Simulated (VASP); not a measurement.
# MnSi with optB86b-vdW + U: from relaxation to properties, part 6 of 11

How well does optB86b-vdW + U reproduce what experiment finds for MnSi? The cell is relaxed first, and properties follow on it. The start is a cell from a database of measured crystal structures.

VASP 6.6.1; optB86b-vdW, DFT+U (Mn d 4 eV), spin-polarised from a ferromagnetic start; plane waves and PAW (Mn_pv, Si).

Still holding for the runs below: The magnetic state follows from one typed start and may not be the lowest. A U on the itinerant d states of such a compound is hard to justify; it moves the bands at the Fermi level and favours large moments.

So far, moment of the cell, from the last line of the log (μB): step 2 (full relaxation (optB86b-vdW + U)) 13.6; step 3 (second relaxation) 13.6.

The database entry behind the starting cell differs from later determinations by our own check (0.1 to 0.3 % short, probably kX units), so it need not match the best structure at ambient conditions.

### 6. Density of states (optB86b-vdW + U)

A density of states needs more k-points than a total energy; ISMEAR = -5 takes tetrahedra, and LORBIT projects the states on the PAW spheres. The mesh is finer than in the run before.

File INCAR:

```
SYSTEM = MnSi
PREC = Accurate
ENCUT = 400
EDIFF = 1E-06
NELM = 100
ISMEAR = -5
SIGMA = 0.05
LREAL = .FALSE.
ALGO = Normal
GGA = MK
AGGAC = 0
LUSE_VDW = .TRUE.
PARAM1 = 0.1234
PARAM2 = 1
LASPH = .TRUE.
NBANDS = 67
ISPIN = 2
MAGMOM = 3.754 3.754 3.754 3.754 -0.182 -0.182 -0.182 -0.182
LDAU = .TRUE.
LDAUTYPE = 2
LDAUL = 2 -1
LDAUU = 4 0
LDAUJ = 0 0
LDAUPRINT = 1
LMAXMIX = 4
LORBIT = 11
LWAVE = .FALSE.
LCHARG = .FALSE.
KPAR = 4
NEDOS = 2001
```

File POSCAR:

```
MnSi
1.0
    4.8891175910      0.0000000000      0.0000000000
    0.0000000000      4.8891175910      0.0000000000
    0.0000000000      0.0000000000      4.8891175910
Mn Si
4 4
Direct
    0.1443646528      0.1443646528      0.1443646528
    0.3556353472      0.8556353472      0.6443646528
    0.6443646528      0.3556353472      0.8556353472
    0.8556353472      0.6443646528      0.3556353472
    0.8441778057      0.8441778057      0.8441778057
    0.6558221943      0.1558221943      0.3441778057
    0.3441778057      0.6558221943      0.1558221943
    0.1558221943      0.3441778057      0.6558221943
```

File KPOINTS:

```
Automatic mesh
0
Gamma
7 7 7
0 0 0
```

The projector-augmented-wave data sets are Mn_pv and Si (PBE family, release 64).

Run with:

```sh
> mpirun -np 4 vasp_std
```

Log:

```text
[... set-up lines as in an earlier step ...]
 entering main loop
       N       E                     dE             d eps       ncg     rms          rms(c)
DAV:   1     0.695642881697E+03    0.69564E+03   -0.28829E+04  6576   0.953E+02
DAV:   2     0.188467197245E+02   -0.67680E+03   -0.62949E+03  6448   0.316E+02
DAV:   3    -0.309795970541E+02   -0.49826E+02   -0.47603E+02  7106   0.979E+01
DAV:   4    -0.320132257580E+02   -0.10336E+01   -0.10263E+01  7360   0.137E+01
DAV:   5    -0.320272820384E+02   -0.14056E-01   -0.14045E-01  7205   0.172E+00    0.260E+01
DAV:   6    -0.340486135882E+02   -0.20213E+01   -0.32786E+01  7109   0.485E+01    0.326E+01
DAV:   7    -0.294509616645E+02    0.45977E+01   -0.10447E+01  7156   0.266E+01    0.108E+01
DAV:   8    -0.297764222730E+02   -0.32546E+00   -0.61008E-01  7576   0.353E+00    0.658E+00
DAV:   9    -0.297179839782E+02    0.58438E-01   -0.26418E-01  7722   0.323E+00    0.482E+00
DAV:  10    -0.298175848911E+02   -0.99601E-01   -0.88109E-02  7016   0.177E+00    0.280E+00
DAV:  11    -0.298491612867E+02   -0.31576E-01   -0.27458E-02  7453   0.105E+00    0.495E-01
DAV:  12    -0.298502157577E+02   -0.10545E-02   -0.70887E-03  7104   0.333E-01    0.262E-01
DAV:  13    -0.298502384944E+02   -0.22737E-04   -0.36237E-04  7298   0.868E-02    0.108E-01
DAV:  14    -0.298502129123E+02    0.25582E-04   -0.91636E-05  7007   0.490E-02    0.633E-02
DAV:  15    -0.298501350279E+02    0.77884E-04   -0.27769E-05  7223   0.280E-02    0.306E-02
DAV:  16    -0.298501573389E+02   -0.22311E-04   -0.90394E-06  6629   0.142E-02    0.231E-02
DAV:  17    -0.298501850044E+02   -0.27665E-04   -0.15071E-06  3869   0.553E-03    0.158E-02
DAV:  18    -0.298502187867E+02   -0.33782E-04   -0.15396E-06  5149   0.540E-03    0.390E-03
DAV:  19    -0.298502288893E+02   -0.10103E-04   -0.38490E-07  3579   0.232E-03    0.206E-03
DAV:  20    -0.298502269533E+02    0.19361E-05   -0.34009E-08  3549   0.881E-04    0.153E-03
DAV:  21    -0.298502250128E+02    0.19404E-05   -0.12902E-08  3543   0.582E-04    0.307E-04
DAV:  22    -0.298502250286E+02   -0.15809E-07   -0.31289E-09  3513   0.294E-04
   1 F= -.29850225E+02 E0= -.29850225E+02  d E =0.000000E+00  mag=    13.7924
 -----------------------------------------------------------------------------
|                                                                             |
|           W    W    AA    RRRRR   N    N  II  N    N   GGGG   !!!           |
|           W    W   A  A   R    R  NN   N  II  NN   N  G    G  !!!           |
|           W    W  A    A  R    R  N N  N  II  N N  N  G       !!!           |
|           W WW W  AAAAAA  RRRRR   N  N N  II  N  N N  G  GGG   !            |
|           WW  WW  A    A  R   R   N   NN  II  N   NN  G    G                |
|           W    W  A    A  R    R  N    N  II  N    N   GGGG   !!!           |
|                                                                             |
|     Tetrahedron method does not include variations of the Fermi             |
|     occupations, so forces and stress will be inaccurate. We suggest        |
|     using a different smearing scheme ISMEAR = 1 or 2 for metals in         |
|     relaxations.                                                            |
|                                                                             |
 -----------------------------------------------------------------------------
```

Elapsed: 78 s, on 4 MPI ranks of Intel Xeon 6975P-C (Granite Rapids), shared host; peak memory 2 GiB; 5.1 min of CPU time.

OUTCAR, selected parts (step 6):

```text
   k-points           NKPTS =     24   k-points in BZ     NKDIM =     24   number of bands    NBANDS=     67

   NELECT =      68.0000    total number of electrons

atom =   1  type =  1  l = 2

 onsite density matrix

spin component  1

  0.8879 -0.0092 -0.0028 -0.0092 -0.0005
 -0.0092  0.8879  0.0018 -0.0092 -0.0022
 -0.0028  0.0018  0.8777  0.0010 -0.0000
 -0.0092 -0.0092  0.0010  0.8879  0.0027
 -0.0005 -0.0022 -0.0000  0.0027  0.8777

spin component  2

  0.1175  0.0073 -0.0044  0.0073  0.0118
  0.0073  0.1175 -0.0080  0.0073 -0.0098
 -0.0044 -0.0080  0.1420  0.0125 -0.0000
  0.0073  0.0073  0.0125  0.1175 -0.0021
  0.0118 -0.0098 -0.0000 -0.0021  0.1420

 occupancies and eigenvectors

  o =  0.1039  v =  0.0000  0.0000  0.0000  0.0000  0.0000  0.6333  0.0418  0.3034 -0.6751 -0.2222      0.0000  0.0000  0.0000  0.0000  0.0000  0.0000  0.0000  0.0000  0.0000  0.0000
  o =  0.1039  v =  0.0000  0.0000  0.0000  0.0000  0.0000 -0.4139  0.7554  0.2222 -0.3415  0.3034      0.0000  0.0000  0.0000  0.0000  0.0000  0.0000  0.0000  0.0000  0.0000  0.0000
  o =  0.1321  v =  0.0000  0.0000  0.0000  0.0000  0.0000  0.5774  0.5774 -0.0000  0.5774  0.0000      0.0000  0.0000  0.0000  0.0000  0.0000  0.0000  0.0000  0.0000  0.0000  0.0000
  o =  0.1483  v =  0.0000  0.0000  0.0000  0.0000  0.0000  0.1733  0.1329 -0.9001 -0.3061  0.2201      0.0000  0.0000  0.0000  0.0000  0.0000  0.0000  0.0000  0.0000  0.0000  0.0000
  o =  0.1483  v =  0.0000  0.0000  0.0000  0.0000  0.0000 -0.2535  0.2768 -0.2201 -0.0233 -0.9001      0.0000  0.0000  0.0000  0.0000  0.0000  0.0000  0.0000  0.0000  0.0000  0.0000
  o =  0.8695  v =  0.5774  0.5774  0.0000  0.5774 -0.0000  0.0000  0.0000  0.0000  0.0000  0.0000      0.0000  0.0000  0.0000  0.0000  0.0000  0.0000  0.0000  0.0000  0.0000  0.0000
  o =  0.8770  v =  0.0187  0.1118 -0.0262 -0.1305  0.9846  0.0000  0.0000  0.0000  0.0000  0.0000      0.0000  0.0000  0.0000  0.0000  0.0000  0.0000  0.0000  0.0000  0.0000  0.0000
  o =  0.8770  v = -0.1399  0.0861 -0.9846  0.0538 -0.0262  0.0000  0.0000  0.0000  0.0000  0.0000      0.0000  0.0000  0.0000  0.0000  0.0000  0.0000  0.0000  0.0000  0.0000  0.0000
  o =  0.8977  v = -0.7690  0.5884  0.1712  0.1806 -0.0238  0.0000  0.0000  0.0000  0.0000  0.0000      0.0000  0.0000  0.0000  0.0000  0.0000  0.0000  0.0000  0.0000  0.0000  0.0000
  o =  0.8977  v = -0.2354 -0.5482  0.0238  0.7837  0.1712  0.0000  0.0000  0.0000  0.0000  0.0000      0.0000  0.0000  0.0000  0.0000  0.0000  0.0000  0.0000  0.0000  0.0000  0.0000

atom =   2  type =  1  l = 2

 onsite density matrix

spin component  1

  0.8879  0.0092 -0.0028  0.0092 -0.0005
  0.0092  0.8879 -0.0018 -0.0092  0.0022
 -0.0028 -0.0018  0.8777 -0.0010 -0.0000
  0.0092 -0.0092 -0.0010  0.8879 -0.0027
 -0.0005  0.0022 -0.0000 -0.0027  0.8777

spin component  2

  0.1175 -0.0073 -0.0044 -0.0073  0.0118
 -0.0073  0.1175  0.0080  0.0073  0.0098
 -0.0044  0.0080  0.1420 -0.0125 -0.0000
 -0.0073  0.0073 -0.0125  0.1175  0.0021
  0.0118  0.0098 -0.0000  0.0021  0.1420

 occupancies and eigenvectors

  o =  0.1039  v =  0.0000  0.0000  0.0000  0.0000  0.0000 -0.6291  0.0495 -0.3056 -0.6785  0.2191      0.0000  0.0000  0.0000  0.0000  0.0000  0.0000  0.0000  0.0000  0.0000  0.0000
  o =  0.1039  v =  0.0000  0.0000  0.0000  0.0000  0.0000  0.4203  0.7550 -0.2191 -0.3346 -0.3056      0.0000  0.0000  0.0000  0.0000  0.0000  0.0000  0.0000  0.0000  0.0000  0.0000
  o =  0.1321  v =  0.0000  0.0000  0.0000  0.0000  0.0000 -0.5774  0.5774 -0.0000  0.5774 -0.0000      0.0000  0.0000  0.0000  0.0000  0.0000  0.0000  0.0000  0.0000  0.0000  0.0000
  o =  0.1483  v =  0.0000  0.0000  0.0000  0.0000  0.0000  0.2736  0.2575  0.1030  0.0161  0.9209      0.0000  0.0000  0.0000  0.0000  0.0000  0.0000  0.0000  0.0000  0.0000  0.0000
  o =  0.1483  v =  0.0000  0.0000  0.0000  0.0000  0.0000 -0.1394  0.1672  0.9209 -0.3066 -0.1030      0.0000  0.0000  0.0000  0.0000  0.0000  0.0000  0.0000  0.0000  0.0000  0.0000
[...]
o =  0.1039  v =  0.0000  0.0000  0.0000  0.0000  0.0000 -0.4910 -0.2530  0.3537 -0.7440 -0.1276      0.0000  0.0000  0.0000  0.0000  0.0000  0.0000  0.0000  0.0000  0.0000  0.0000
  o =  0.1321  v =  0.0000  0.0000  0.0000  0.0000  0.0000 -0.5774 -0.5774 -0.0000  0.5774  0.0000      0.0000  0.0000  0.0000  0.0000  0.0000  0.0000  0.0000  0.0000  0.0000  0.0000
  o =  0.1483  v =  0.0000  0.0000  0.0000  0.0000  0.0000  0.2957 -0.0765  0.5473  0.2193 -0.7477      0.0000  0.0000  0.0000  0.0000  0.0000  0.0000  0.0000  0.0000  0.0000  0.0000
  o =  0.1483  v =  0.0000  0.0000  0.0000  0.0000  0.0000 -0.0825  0.2973  0.7477  0.2149  0.5473      0.0000  0.0000  0.0000  0.0000  0.0000  0.0000  0.0000  0.0000  0.0000  0.0000
  o =  0.8695  v =  0.5774  0.5774 -0.0000 -0.5774  0.0000  0.0000  0.0000  0.0000  0.0000  0.0000      0.0000  0.0000  0.0000  0.0000  0.0000  0.0000  0.0000  0.0000  0.0000  0.0000
  o =  0.8770  v = -0.0474 -0.0915  0.1794 -0.1388  0.9685  0.0000  0.0000  0.0000  0.0000  0.0000      0.0000  0.0000  0.0000  0.0000  0.0000  0.0000  0.0000  0.0000  0.0000  0.0000
  o =  0.8770  v =  0.1330 -0.1075 -0.9685  0.0254  0.1794  0.0000  0.0000  0.0000  0.0000  0.0000      0.0000  0.0000  0.0000  0.0000  0.0000  0.0000  0.0000  0.0000  0.0000  0.0000
  o =  0.8977  v = -0.7989  0.3197 -0.1664 -0.4792 -0.0468  0.0000  0.0000  0.0000  0.0000  0.0000      0.0000  0.0000  0.0000  0.0000  0.0000  0.0000  0.0000  0.0000  0.0000  0.0000
  o =  0.8977  v = -0.0921  0.7379 -0.0468  0.6458  0.1664  0.0000  0.0000  0.0000  0.0000  0.0000      0.0000  0.0000  0.0000  0.0000  0.0000  0.0000  0.0000  0.0000  0.0000  0.0000

 E-fermi :   8.9220

 spin component 1
 k-point     1 :       0.0000    0.0000    0.0000
  band No.  band energies     occupation
    ...
     36       5.8198      1.00000
     37       6.3799      1.00000
     38       6.3799      1.00000
     39       6.3799      1.00000
     40       9.2258      0.79025
     41       9.2258      0.35245
     42       9.2258      0.00000
     43      10.0604      0.00000
     44      10.0604      0.00000
     45      10.6513      0.00000
    ...

 k-point     2 :       0.1429    0.0000    0.0000
  band No.  band energies     occupation
    ...
     37       6.3445      1.00000
     38       6.3718      1.00000
     39       7.2100      1.00000
     40       8.4753      0.99916
     41       8.7948      0.97180
     42       9.3740     -0.01342
     43       9.3748      0.00000
     44      10.3440      0.00000
     45      10.8467      0.00000
     46      10.9288      0.00000
    ...

Total vdW correction in eV:     10.6260349

  Total        0.6769474      0.6769474      0.6769474     -0.0000000     -0.0000000     -0.0000000
  in kB        9.2805569      9.2805569      9.2805569     -0.0000000     -0.0000000     -0.0000000
  external PRESSURE =       9.2805569 kB  Pullay stress =       0.0000000 kB

 POSITION                                       TOTAL-FORCE (eV/Angst)
 -----------------------------------------------------------------------------------
      0.70582      0.70582      0.70582         0.025394      0.025394      0.025394
      1.73874      4.18330      3.15037        -0.025394     -0.025394      0.025394
      3.15037      1.73874      4.18330         0.025394     -0.025394     -0.025394
      4.18330      3.15037      1.73874        -0.025394      0.025394     -0.025394
      4.12728      4.12728      4.12728         0.016119      0.016119      0.016119
      3.20639      0.76183      1.68273        -0.016119     -0.016119      0.016119
      1.68273      3.20639      0.76183         0.016119     -0.016119     -0.016119
      0.76183      1.68273      3.20639        -0.016119      0.016119     -0.016119
 -----------------------------------------------------------------------------------
    total drift:                                0.000001      0.000000      0.000000

  FREE ENERGIE OF THE ION-ELECTRON SYSTEM (eV)
  ---------------------------------------------------
  free  energy   TOTEN  =       -29.8502250286 eV

  energy  without entropy=      -29.8502250286  energy(sigma->0) =      -29.85022503

Total vdW correction in eV:     10.6260347

 magnetization (x)
# of ion       s       p       d       tot
------------------------------------------
    1        0.006   0.001   3.775   3.783
    2        0.006   0.001   3.775   3.783
    3        0.006   0.001   3.775   3.783
    4        0.006   0.001   3.775   3.783
    5       -0.018  -0.153   0.000  -0.171
    6       -0.018  -0.153   0.000  -0.171
    7       -0.018  -0.153   0.000  -0.171
    8       -0.018  -0.153   0.000  -0.171
--------------------------------------------------
tot         -0.049  -0.608  15.100  14.444

[... 7 parts as in an earlier step ...]

[... 14 further parts left out ...]
```

With tetrahedra the forces and stress of a metal are not exact derivatives of the energy.

Numbers from this step:

- SCF cycles: 22
- irreducible k-points: 24
- free energy (TOTEN): -29.85 eV
- Fermi energy: 8.922 eV
- pressure: 0.9281 GPa
- moment of the cell, from the last line of the log: 13.79 μB
- DOS at the Fermi level: 4.981 states/eV/cell

The density of states has structure finer than the step of the table below, so its rows give means over 0.5 eV, whole bins alone (the curve runs from -12.0 to 3.03 eV). Peaks (eV: height): total up -5.09: 11.7, -4.87: 17.8, -4.07: 13.6, -3.85: 12.9; total down 0.13: 5.39, 1.58: 7.40, 2.08: 5.59, 2.88: 8.88; Mn d up -5.09: 8.48, -4.87: 14.2, -4.07: 11.2, -3.85: 11.3; Mn d down 0.13: 2.85, 1.58: 5.37, 2.08: 4.41, 2.88: 6.93; Si p up -5.09: 0.498, 1.29: 0.454, 2.45: 0.468, 2.88: 0.533.

States under -12.0 eV and over 3.0 eV are left out. The density of states by energy, zero at the Fermi level; means over each step; 7 of 12 lines; values in states/eV/cell:

| energy (eV) | total up | total down | Mn d up | Mn d down | Si p up | Si p down | Si s up |
| --- | --- | --- | --- | --- | --- | --- | --- |
| -11.5 | 0.252 | 0.287 | 7.9e-4 | 0 | 0.00167 | 0.00209 | 0.0725 |
| -11.0 | 0.446 | 0.505 | 0.00363 | 0.00169 | 0.00535 | 0.00661 | 0.129 |
| -10.5 | 0.631 | 0.598 | 0.00885 | 0.00295 | 0.0103 | 0.0103 | 0.184 |
| -10.0 | 0.718 | 0.756 | 0.0196 | 0.00689 | 0.0147 | 0.0163 | 0.214 |
| -9.5 | 1.25 | 1.20 | 0.0578 | 0.0163 | 0.0259 | 0.0267 | 0.387 |
| -9.0 | 0.595 | 0.488 | 0.0441 | 0.0101 | 0.0135 | 0.0127 | 0.186 |
| -8.5 | 1.13 | 0.549 | 0.135 | 0.0151 | 0.0411 | 0.0233 | 0.304 |
| -8.0 | 1.66 | 1.43 | 0.289 | 0.0503 | 0.0522 | 0.0622 | 0.452 |
| -7.5 | 1.31 | 1.05 | 0.336 | 0.0491 | 0.0250 | 0.0411 | 0.357 |
| -7.0 | 0.00313 | 0.876 | 0 | 0.0536 | 0 | 0.0270 | 0 |
| -6.5 | 0.891 | 0.223 | 0.260 | 0.0164 | 0.102 | 0.00508 | 0.0179 |
| -6.0 | 2.93 | 0.319 | 1.28 | 0.0122 | 0.285 | 0.0567 | 0.0486 |
| -5.5 | 3.88 | 0.770 | 2.31 | 0.0392 | 0.281 | 0.139 | 0.0240 |
| -5.0 | 8.44 | 1.55 | 6.41 | 0.101 | 0.263 | 0.290 | 0.0294 |
| -4.5 | 7.66 | 1.61 | 5.98 | 0.123 | 0.236 | 0.315 | 0.0262 |
| -4.0 | 9.88 | 1.75 | 8.42 | 0.151 | 0.166 | 0.350 | 0.0339 |
| -3.5 | 5.69 | 1.86 | 4.77 | 0.191 | 0.111 | 0.369 | 0.0445 |
| -3.0 | 2.07 | 1.20 | 1.29 | 0.171 | 0.134 | 0.241 | 0.0406 |
| -2.5 | 2.53 | 1.41 | 1.31 | 0.251 | 0.197 | 0.256 | 0.101 |
| -2.0 | 0.919 | 2.39 | 0.451 | 0.480 | 0.0822 | 0.409 | 0.0490 |
| -1.5 | 1.31 | 2.43 | 0.573 | 0.630 | 0.140 | 0.398 | 0.0959 |
| -1.0 | 1.78 | 2.59 | 0.731 | 0.853 | 0.207 | 0.334 | 0.151 |
| -0.5 | 1.10 | 2.76 | 0.366 | 1.10 | 0.145 | 0.325 | 0.107 |
| 0.0 | 1.55 | 3.67 | 0.455 | 1.86 | 0.226 | 0.333 | 0.170 |
| 0.5 | 1.59 | 2.29 | 0.401 | 1.36 | 0.258 | 0.140 | 0.158 |
| 1.0 | 1.74 | 2.22 | 0.394 | 1.45 | 0.307 | 0.114 | 0.129 |
| 1.5 | 1.50 | 3.42 | 0.292 | 2.46 | 0.283 | 0.0969 | 0.100 |
| 2.0 | 1.70 | 4.83 | 0.298 | 3.75 | 0.323 | 0.0860 | 0.0907 |
| 2.5 | 1.90 | 3.24 | 0.296 | 2.64 | 0.386 | 0.0454 | 0.0827 |

The finer mesh and the other smearing move the Fermi level by -0.03 eV from the 5×5×5 run, a small shift, which tests the Fermi level alone. Of the states within 0.3 eV of the Fermi level, the largest shares in the PAW spheres are Mn d 44 % and Si p 11 %. The rest lies in smaller channels or between the spheres.

(Continued in part 7 of 11.)

[Lines on the potential files, build, host, timing and source positions are cut from VASP's logs without a mark.]

[Logs are printed without paths, hosts, clocks, repeated set-up lines and the standing remarks that a program may print on its own settings, such as how far it seeks lower states.]

[Hosts, paths, dates, database ids (printed as entryN), source tags and the programs' standing remarks are cut or masked in the printed files.]

[A measured line is paired with the nearest computed mode of its activity, which favours agreement.]

[In band tables of VASP the shares of atoms and orbitals are scaled to a sum of 1 inside the atoms' spheres.]
